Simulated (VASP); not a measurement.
Input:

```xyz
2
Lattice="0.0000 2.7858 2.7858 2.7858 0.0000 2.7858 2.7858 2.7858 0.0000" Properties=species:S:1:pos:R:3 pbc="T T T"
Gd     0.0000     0.0000     0.0000
S      2.7858     2.7858     2.7858
```

The numbers are results of r2SCAN meta-GGA, VASP's PBE PAW potentials (set 64) (plane waves; VASP), not measurements. Numerical set-up: 480 eV cut-off, 10×10×10 Γ-centred mesh, first-order Methfessel-Paxton smearing of 0.10 eV, potentials Gd_3 S.

The 4f electrons are frozen in the core of the lanthanide potential, so 4f levels, which can set the real gap, and their magnetism are missing.

Each relaxation starts from this cell; other phases were not tried.

Problem. The cell is relaxed at 15 GPa. What happens?

Solution. The volume per atom goes from 21.62 to 19.27 Å³ (-10.9 %), and the cell becomes a = b = c = 5.362 Å, α = β = γ = 90.00°, space group Fm-3m.

Problem. The cell is relaxed at 20 GPa. What happens?

Solution. The volume per atom goes from 21.62 to 18.71 Å³ (-13.4 %), and the cell becomes a = b = c = 5.3099 Å, α = β = γ = 90.00°, space group Fm-3m.

Failed runs are left out, and for metals the shear rows, which the mesh's noise covers.

The structure comes from a computed database's GdS entry (Fm-3m); how it stands against other phases isn't given here. The electron count is odd and the run is not spin-polarised, which forces a metal.
